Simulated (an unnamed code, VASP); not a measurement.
TiSe: VASP beside the unnamed code

INCAR

```
SYSTEM = TiSe
PREC = Accurate
ENCUT = 520
EDIFF = 1E-7
ISMEAR = -1
SIGMA = 0.05
LREAL = .FALSE.
LASPH = .TRUE.
NELM = 60
ALGO = Normal
ISIF = 2
LWAVE = .FALSE.
LCHARG = .FALSE.
GGA = PS
NBANDS = 26
```

KPOINTS

```
regular mesh
0
G
  7 7 5
  0 0 0
```

The input POSCAR:

```
TiSe
1.0
    4.2333416871      0.0000000000      0.0000000000
    0.0000000000      4.2333416871      0.0000000000
    0.0000000000      0.0000000000      6.0631744389
Se Ti
2 2
Direct
    0.0000000000      0.5000000000      0.7605560000
    0.5000000000      0.0000000000      0.2394440000
    0.0000000000      0.0000000000      0.0000000000
    0.5000000000      0.5000000000      0.0000000000
```

File input.yaml:

```yaml
crystal:
  lattice:
    - [4.2333416871, 0.0, 0.0]
    - [0.0, 4.2333416871, 0.0]
    - [0.0, 0.0, 6.0631744389]
  atoms:
    - { symbol: Se, position: [0.0, 0.5, 0.760556] }
    - { symbol: Se, position: [0.5, 0.0, 0.239444] }
    - { symbol: Ti, position: [0.0, 0.0, 0.0] }
    - { symbol: Ti, position: [0.5, 0.5, 0.0] }
hamiltonian:
  xc: pbesol
  pseudopotentials: { kind: paw }
kpoints:
  mp_grid: { grid: [7, 7, 5] }
scf:
  occupations: { method: fermi_dirac, width: 0.05 }
output:
  forces: true
  stress: true
  eigenvalues: true
```

Change from the starting cell: volume scaled by 1.04.

Alike in both runs: task single point; functional PBEsol; k mesh 7 × 7 × 5; occupations fermi-dirac, width 0.05 eV; no spin polarisation.

|  | VASP | unnamed code |
| --- | --- | --- |
| version | VASP 6.6.1 | unnamed code |
| potentials or method | VASP PAW PBE potentials, release 64 (Se, Ti_sv) | unnamed-code PAW |
| plane-wave cutoff (eV) | 520 | 420 |
| valence electrons in the cell | 36 | 56 |

The unnamed code gave:

| Item | Value |
| --- | --- |
| gap on the k mesh at the Fermi level (eV) | none |
| pressure (GPa) | -5.1 |
| largest component of the traceless stress (GPa) | 1.13 |
| rms of the force components (eV/Å) | 0.306 |

Question: What did VASP give for the same quantities?

Answer: gap on the k mesh at the Fermi level (eV): none; pressure (GPa): -5.0; largest component of the traceless stress (GPa): 1.11; rms of the force components (eV/Å): 0.296.

Atom by atom the forces differ by 0.010 eV/Å (rms over components). A gap of «none» marks a metal or a gap that the smearing closes. The two sets of potentials don't hold the same shells in valence.

Caveats: this functional lacks dispersion, which binds the layers, so the pressure and a relaxed spacing across them are unreliable; the PAW data sets were made with another functional, which shifts forces and pressure a little (VASP); the PAW data sets come from PBE, with cores solved anew for the run's functional, which leaves a small shift of forces and pressure (unnamed code).

Cost of the runs:

|  | VASP | unnamed code |
| --- | --- | --- |
| wall time | not given | 6.2 s |
| run on | 1 core | 1 thread |
| processor | Intel Xeon 6975P-C (Granite Rapids) | Intel Xeon at 2.3 GHz |
| launch command | `mpirun -np 1 vasp_std > vasp.out` | `dft run input.yaml --threads 1 --pin off --max-ram 3584MiB --backend cpu --events-out ev --progress --plain --runs-dir out` |

Each run was timed once on a host shared with other jobs, which can slow it. A run may also have computed things that aren't shown. The unnamed code was a development build. These times show the scale of the cost.
